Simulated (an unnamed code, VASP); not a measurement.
# Cross-check of Ni (Ni(111), 5 layers) between VASP and the unnamed code, part 2 of 2

Wanted: the spread between two codes on one cell, functional and k mesh. Of the first pair: The structure shown is the start of the unnamed-code relaxation below; VASP solves that cell, so the two are compared at the walk's first step.

VASP 6.6.1 and the unnamed code.

So far: The starting structure; the unnamed code: relaxation, PBE.

## (3) VASP: single point, PBE, start cell, pair 1

Level of this step: PBE, spin-polarised from a ferromagnetic start; plane waves and PAW (Ni) (VASP).

The same cell, functional, mesh and smearing now go to VASP, with its own data sets.

Lines of VASP's logs that name or quote its potential files are left out.

INCAR reads:

```
SYSTEM = Ni
PREC = Accurate
ENCUT = 520
EDIFF = 1E-06
NELM = 200
ISMEAR = -1
SIGMA = 0.1
LREAL = .FALSE.
ALGO = Normal
GGA = PE
NBANDS = 36
ISPIN = 2
MAGMOM = 0.72 0.73 0.68 0.73 0.72
LASPH = .TRUE.
LMAXMIX = 4
LORBIT = 11
LWAVE = .FALSE.
LCHARG = .FALSE.
ISIF = 2
LDIPOL = .TRUE.
IDIPOL = 3
DIPOL = 0.5 0.5 0.5
LVHAR = .TRUE.
GGA_COMPAT = .FALSE.
NELMDL = -8
KPAR = 2
```

POSCAR reads:

```
Ni
1.0
    2.4890158698      0.0000000000      0.0000000000
    1.2445079349      2.1555509736      0.0000000000
    0.0000000000      0.0000000000     24.1290917902
Ni
5
Direct
    0.6666666585      0.6666666184      0.3315499841
    0.9999999919      0.9999999518      0.4157749942
    0.3333333252      0.3333332851      0.5000000043
    0.6666666585      0.6666666184      0.5842250145
    0.9999999919      0.9999999518      0.6684500246
```

KPOINTS reads:

```
Automatic mesh
0
Gamma
12 12 1
0 0 0
```

Potentials, in the order of the species: Ni (PBE family, release 64).

Run with:

```bash
$ mpirun -np 2 vasp_std
```

Numbers of over 12 decimals in the logs are rounded to 6 here.

The program printed:

```text
[banner, memory and clock lines left out]
running    2 mpi-ranks, on    1 nodes
 distrk:  each k-point on    1 cores,    2 groups
 distr:  one band on    1 cores,    1 groups

 POSCAR found type information on POSCAR Ni
 POSCAR found :  1 types and       5 ions
 LDA part: xc-table for (Slater+PW92), standard interpolation
 POSCAR, INCAR and KPOINTS ok, starting setup
 FFT: planning ... GRIDC
 FFT: planning ... GRID_SOFT
 FFT: planning ... GRID
 WAVECAR not read
 entering main loop
       N       E                     dE             d eps       ncg     rms          rms(c)
DAV:   1     0.355333321119E+03    0.35533E+03   -0.22428E+04  2736   0.157E+03
DAV:   2    -0.487231956062E+01   -0.36021E+03   -0.34053E+03  2756   0.328E+02
DAV:   3    -0.306379826843E+02   -0.25766E+02   -0.24395E+02  2944   0.123E+02
DAV:   4    -0.310454146990E+02   -0.40743E+00   -0.40680E+00  2980   0.170E+01
DAV:   5    -0.310560129715E+02   -0.10598E-01   -0.10598E-01  4056   0.173E+00
DAV:   6    -0.310561036898E+02   -0.90718E-04   -0.90718E-04  3224   0.176E-01
DAV:   7    -0.310561077093E+02   -0.40195E-05   -0.40195E-05  3940   0.307E-02
DAV:   8    -0.310561077672E+02   -0.57869E-07   -0.57928E-07  2028   0.406E-03    0.215E+01
DAV:   9    -0.330097716044E+02   -0.19537E+01   -0.60693E+01  3196   0.124E+02    0.305E+01
DAV:  10    -0.339517361940E+02   -0.94196E+00   -0.51434E+01  3276   0.133E+02    0.311E+01
DAV:  11    -0.295885258571E+02    0.43632E+01   -0.20025E+01  4056   0.706E+01    0.248E+01
DAV:  12    -0.262754341877E+02    0.33131E+01   -0.76612E+00  3536   0.516E+01    0.892E+00
DAV:  13    -0.267545191476E+02   -0.47908E+00   -0.74482E+00  3368   0.386E+01    0.149E+01
DAV:  14    -0.261026169014E+02    0.65190E+00   -0.25007E+00  3068   0.281E+01    0.337E+00
[...]
DAV:  29    -0.262106083604E+02   -0.83482E-04   -0.37376E-06  2208   0.197E-02    0.230E-02
DAV:  30    -0.262106382280E+02   -0.29868E-04   -0.29706E-06  2008   0.318E-02    0.794E-03
DAV:  31    -0.262106739456E+02   -0.35718E-04   -0.66189E-07  1984   0.693E-03    0.920E-03
DAV:  32    -0.262106973814E+02   -0.23436E-04   -0.39706E-07  2000   0.804E-03    0.714E-03
DAV:  33    -0.262107088198E+02   -0.11438E-04   -0.23774E-07  1996   0.356E-03    0.571E-03
DAV:  34    -0.262107206075E+02   -0.11788E-04   -0.64011E-07  1908   0.296E-03    0.427E-03
DAV:  35    -0.262107219984E+02   -0.13909E-05   -0.11429E-07  1904   0.345E-03    0.197E-03
DAV:  36    -0.262107227903E+02   -0.79195E-06   -0.44213E-08  1824   0.222E-03
   1 F= -.26210723E+02 E0= -.26066160E+02  d E =-.289126E+00  mag=     3.3111
```

OUTCAR, selected parts (step 3):

```text
ion  position               nearest neighbor table
   1  0.667  0.667  0.332-   2 2.49   2 2.49   2 2.49
   2  1.000  1.000  0.416-   1 2.49   1 2.49   3 2.49   3 2.49   3 2.49   1 2.49
   3  0.333  0.333  0.500-   2 2.49   2 2.49   2 2.49   4 2.49   4 2.49   4 2.49
   4  0.667  0.667  0.584-   5 2.49   5 2.49   5 2.49   3 2.49   3 2.49   3 2.49
   5  1.000  1.000  0.668-   4 2.49   4 2.49   4 2.49

  LATTYP: Found a hexagonal cell.
 ALAT       =     2.4890158697
 C/A-ratio  =     9.6942297892

 Subroutine GETGRP returns: Found 12 space group operations
 (whereof  6 operations were pure point group operations)

The static configuration has the point symmetry C_3v.
 The point group associated with its full space group is D_3d.

 Found     19 irreducible k-points:

   k-points           NKPTS =     19   k-points in BZ     NKDIM =     19   number of bands    NBANDS=     36

   dimension x,y,z NGX =    20 NGY =   20 NGZ =  180
   dimension x,y,z NGXF=    40 NGYF=   40 NGZF=  360

   ENCUT  =  520.0 eV  38.22 Ry    6.18 a.u.   4.63  4.63 44.86*2*pi/ulx,y,z

   NELECT =      50.0000    total number of electrons

 k-points in reciprocal lattice and weights: Automatic mesh
   0.00000000  0.00000000  0.00000000       0.007
   0.08333333 -0.00000000  0.00000000       0.042
   0.16666667  0.00000000  0.00000000       0.042
   0.25000000  0.00000000  0.00000000       0.042
   0.33333333  0.00000000  0.00000000       0.042
   0.41666667  0.00000000  0.00000000       0.042
   0.50000000  0.00000000  0.00000000       0.021
   0.16666667  0.08333333  0.00000000       0.042
   0.25000000  0.08333333  0.00000000       0.083
[...]
-0.41666667  0.25000000  0.00000000       0.083
  -0.33333333  0.33333333  0.00000000       0.014

 dipolmoment           0.000000      0.000000      0.000001 electrons x Angstroem

 average (electrostatic) potential at core
       1 -90.0735       2 -90.3161       3 -90.3158       4 -90.3161       5 -90.0734

 E-fermi :   1.0708

 spin component 1
 k-point     1 :       0.0000    0.0000    0.0000
  band No.  band energies     occupation
    ...
     26       0.3407      0.99933
     27       0.3407      0.99933
     28       0.4483      0.99803
     29       0.4483      0.99803
     30       0.6267      0.98835
     31       1.2796      0.11022
     32       5.7413      0.00000
     33       6.0369      0.00000
     34       6.7631      0.00000
     35       8.1963      0.00000
    ...

 k-point     2 :       0.0833   -0.0000    0.0000
  band No.  band energies     occupation
    ...
     25      -0.0134      0.99998
     26       0.0718      0.99995
     27       0.3407      0.99933
     28       0.3650      0.99914
     29       0.4528      0.99793
     30       1.3021      0.09003
     31       2.0521      0.00005
     32       5.9489      0.00000
     33       6.2639      0.00000
     34       6.9578      0.00000
    ...

 k-point     3 :       0.1667    0.0000    0.0000
  band No.  band energies     occupation
    ...
     25       0.0788      0.99995
     26       0.0813      0.99995
     27       0.3383      0.99934
     28       0.4642      0.99768
     29       0.8911      0.85775
     30       2.2501      0.00001
     31       3.3516      0.00000
     32       6.5600      0.00000
     33       6.9443      0.00000
     34       7.5408      0.00000
    ...

 k-point     4 :       0.2500    0.0000    0.0000
  band No.  band energies     occupation
    ...
     24      -0.0484      0.99999
     25       0.1091      0.99993
     26       0.3337      0.99937
     27       0.3521      0.99924
     28       0.4769      0.99737
     29       1.5629      0.00724
     30       3.3475      0.00000
     31       4.8873      0.00000
     32       7.5385      0.00000
     33       8.0720      0.00000
    ...

 k-point     5 :       0.3333    0.0000    0.0000
  band No.  band energies     occupation
    ...
     24       0.2203      0.99980
     25       0.2612      0.99970
     26       0.3599      0.99918
     27       0.4905      0.99699
     28       0.8017      0.93650
     29       2.4619      0.00000
     30       4.5865      0.00000
     31       6.6086      0.00000
     32       8.6832      0.00000
     33       9.4703      0.00000
    ...

 k-point     6 :       0.4167    0.0000    0.0000
  band No.  band energies     occupation
    ...
     22       0.4213      0.99849
     23       0.4768      0.99737
     24       0.5502      0.99454
     25       0.5689      0.99343
     26       0.6488      0.98551
     27       1.3167      0.07877
     28       1.9210      0.00020
     29       3.5040      0.00000
     30       5.2382      0.00000
     31       7.4362      0.00000
    ...

  Total       -1.5554627     -1.5554627     -0.6785086      0.0000000      0.0000000      0.0000000
  in kB      -19.2505549    -19.2505549     -8.3972870      0.0000000      0.0000000      0.0000000
  external PRESSURE =     -15.6327990 kB  Pullay stress =       0.0000000 kB

  energy-cutoff  :      520.00
  volume of cell :      129.46
      direct lattice vectors                 reciprocal lattice vectors
     2.489015870  0.000000000  0.000000000     0.401765217 -0.231959256  0.000000000
     1.244507935  2.155550974  0.000000000     0.000000000  0.463918512  0.000000000
     0.000000000  0.000000000 24.129091790     0.000000000  0.000000000  0.041443748

 POSITION                                       TOTAL-FORCE (eV/Angst)
 -----------------------------------------------------------------------------------
      2.48902      1.43703      8.00000         0.000000     -0.000000      0.149312
      3.73352      2.15555     10.03227        -0.000000      0.000000     -0.132970
      1.24451      0.71852     12.06455         0.000000      0.000000     -0.000000
      2.48902      1.43703     14.09682         0.000000     -0.000000      0.132970
      3.73352      2.15555     16.12909         0.000000      0.000000     -0.149312
 -----------------------------------------------------------------------------------
    total drift:                               -0.000001     -0.000001      0.000135

  FREE ENERGIE OF THE ION-ELECTRON SYSTEM (eV)
  ---------------------------------------------------
  free  energy   TOTEN  =       -26.2107227903 eV

  energy  without entropy=      -25.9215966817  energy(sigma->0) =      -26.06615974

 vacuum level on the upper side and lower side of the slab         6.114         6.114

 total charge
# of ion       s       p       d       tot
------------------------------------------
    1        0.489   0.380   8.302   9.170
    2        0.492   0.493   8.313   9.298
    3        0.498   0.496   8.312   9.306
    4        0.492   0.493   8.313   9.298
    5        0.489   0.380   8.302   9.170
--------------------------------------------------
tot          2.460   2.241  41.541  46.242

 magnetization (x)
# of ion       s       p       d       tot
------------------------------------------
    1       -0.004  -0.022   0.711   0.684
    2       -0.007  -0.025   0.715   0.683
    3       -0.006  -0.025   0.675   0.645
    4       -0.007  -0.025   0.715   0.683
    5       -0.004  -0.022   0.711   0.684
--------------------------------------------------
tot         -0.027  -0.119   3.527   3.380

[... 6 further parts left out ...]
```

The magnetic state follows from one typed start and may not be the lowest.

## (4) Side by side

Known differences besides the potentials themselves: VASP starts from the moments at which the unnamed code ended; the data sets hold 90 valence electrons in the unnamed code (on its default PAW (the set named soft_2) files) and 50 in VASP; the cutoff is 420 eV in the unnamed code and 520 eV in VASP. Total energies have different zeros and are not compared.

Forces (eV/Å; atoms numbered as in POSCAR):

```tsv
atom	unnamed code x, y, z	VASP x, y, z
Ni1	0.000, 0.000, 0.150	0.000, 0.000, 0.149
Ni2	0.000, 0.000, -0.134	0.000, 0.000, -0.133
Ni3	0.000, 0.000, 0.000	0.000, 0.000, 0.000
Ni4	0.000, 0.000, 0.134	0.000, 0.000, 0.133
Ni5	0.000, 0.000, -0.150	0.000, 0.000, -0.149
```

The forces differ by 0.5 meV/Å r.m.s., which is 0.6 % of the r.m.s. force of 0.073 eV/Å (both taken over all components). Moments aren't recorded for both runs of this pair, so they may hold unlike magnetic states. Where the cell holds vacuum, a pressure given here is an average over it and none of the material.

## (5) the unnamed code: relaxation, PBE

This run makes the geometry at which the two programs are then compared.

The structure compared here is the end of the unnamed-code relaxation.

This is the run of step 2 again, met here at its other cell.

## (6) VASP: single point, PBE, relaxed atoms in a fixed cell, pair 2

The same cell, functional, mesh and smearing now go to VASP, with its own data sets.

INCAR is that of step 3.

POSCAR reads:

```
Ni
1.0
    2.4890158698      0.0000000000      0.0000000000
    1.2445079349      2.1555509736      0.0000000000
    0.0000000000      0.0000000000     24.1290917902
Ni
5
Direct
    0.6666666666      0.6666666666      0.3327447920
    1.0000000000      1.0000000000      0.4157998295
    0.3333333333      0.3333333333      0.4999998094
    0.6666666666      0.6666666666      0.5841997893
    1.0000000000      1.0000000000      0.6672548268
```

KPOINTS is that of step 3.

Run with:

```bash
$ mpirun -np 2 vasp_std
```

The program printed:

```text
[... set-up lines as in an earlier step ...]
 entering main loop
       N       E                     dE             d eps       ncg     rms          rms(c)
DAV:   1     0.355913296889E+03    0.35591E+03   -0.22439E+04  2736   0.157E+03
DAV:   2    -0.476745405966E+01   -0.36068E+03   -0.34108E+03  2744   0.328E+02
DAV:   3    -0.306427036060E+02   -0.25875E+02   -0.24520E+02  2948   0.123E+02
DAV:   4    -0.310479790809E+02   -0.40528E+00   -0.40468E+00  2984   0.170E+01
[...]
DAV:  35    -0.262149744852E+02   -0.49823E-05   -0.23971E-07  1912   0.394E-03    0.331E-03
DAV:  36    -0.262149766150E+02   -0.21298E-05   -0.15321E-07  1900   0.371E-03    0.154E-03
DAV:  37    -0.262149774738E+02   -0.85879E-06   -0.42910E-08  1856   0.219E-03
   1 F= -.26214977E+02 E0= -.26071550E+02  d E =-.286855E+00  mag=     3.3165
```

OUTCAR, selected parts (step 6):

```text
  Total       -1.3202908     -1.3202908     -0.0011873      0.0000000      0.0000000      0.0000000
  in kB      -16.3400441    -16.3400441     -0.0146944      0.0000000      0.0000000      0.0000000
  external PRESSURE =     -10.8982609 kB  Pullay stress =       0.0000000 kB

 POSITION                                       TOTAL-FORCE (eV/Angst)
 -----------------------------------------------------------------------------------
      2.48902      1.43703      8.02883        -0.000000     -0.000000     -0.002694
      0.00000      0.00000     10.03287        -0.000000     -0.000000      0.003175
      1.24451      0.71852     12.06454        -0.000000      0.000000     -0.000000
      2.48902      1.43703     14.09621        -0.000000      0.000000     -0.003175
      0.00000      0.00000     16.10025         0.000000     -0.000000      0.002694
 -----------------------------------------------------------------------------------
    total drift:                               -0.000001     -0.000001      0.014855

  FREE ENERGIE OF THE ION-ELECTRON SYSTEM (eV)
  ---------------------------------------------------
  free  energy   TOTEN  =       -26.2149774738 eV

  energy  without entropy=      -25.9281222712  energy(sigma->0) =      -26.07154987

 magnetization (x)
# of ion       s       p       d       tot
------------------------------------------
    1       -0.004  -0.022   0.713   0.686
    2       -0.007  -0.025   0.715   0.684
    3       -0.006  -0.025   0.674   0.643
    4       -0.007  -0.025   0.715   0.684
    5       -0.004  -0.022   0.713   0.686
--------------------------------------------------
tot         -0.027  -0.119   3.529   3.383

[... 2 parts as in an earlier step ...]

[... 1 further part left out ...]
[key lines of the parts left out:]
E-fermi :   1.0755
```

## (7) Side by side

What differs besides the data sets and the points named for the pairs above, as far as they apply: the data sets hold 90 valence electrons in the unnamed code (on its default PAW (the set named soft_2) files) and 50 in VASP; site moments are counted in spheres of each program's own size. Total energies have different zeros and are not compared.

Both answers:

```tsv
quantity	unnamed code	VASP	difference
total moment (μB)	3.38	3.32	+0.06
moment on Ni1 (μB)	0.72	0.69	+0.04
moment on Ni5 (μB)	0.72	0.69	+0.04
moment on Ni4 (μB)	0.73	0.68	+0.04
moment on Ni2 (μB)	0.73	0.68	+0.04
moment on Ni3 (μB)	0.68	0.64	+0.04
work function, lower of the two faces (eV)	5.05	5.03	+0.02
work function, higher of the two faces (eV)	5.05	5.04	+0.02
```

Where the cell holds vacuum, a pressure given here is an average over it and none of the material.

## (8) Results

```
r.m.s. force difference (single point, PBE, start cell, pair 1)                                                : 0.45 meV/Å
difference in work function, lower of the two faces (single point, PBE, relaxed atoms in a fixed cell, pair 2) : 0.018 eV
```

**Reading.** The r.m.s. force difference is 0.45 meV/Å (single point, PBE, start cell, pair 1), within the 12 meV/Å picked in this series as the mark of a large difference. The data sets hold unlike numbers of valence electrons (90 in the unnamed code and 50 in VASP), so part of the differences may come from the potentials. How closely two codes agree says nothing of how well the functional describes the real material.

[Lines on the potential files, build, host, timing and source positions are cut from VASP's logs without a mark.]

[Logs are printed without paths, hosts, clocks, repeated set-up lines and the standing remarks that a program may print on its own settings, such as how far it seeks lower states.]

[Hosts, paths, dates, database ids (printed as entryN), source tags and the programs' standing remarks are cut or masked in the printed files.]

[VASP runs that did not converge can be left out without a line of their own.]
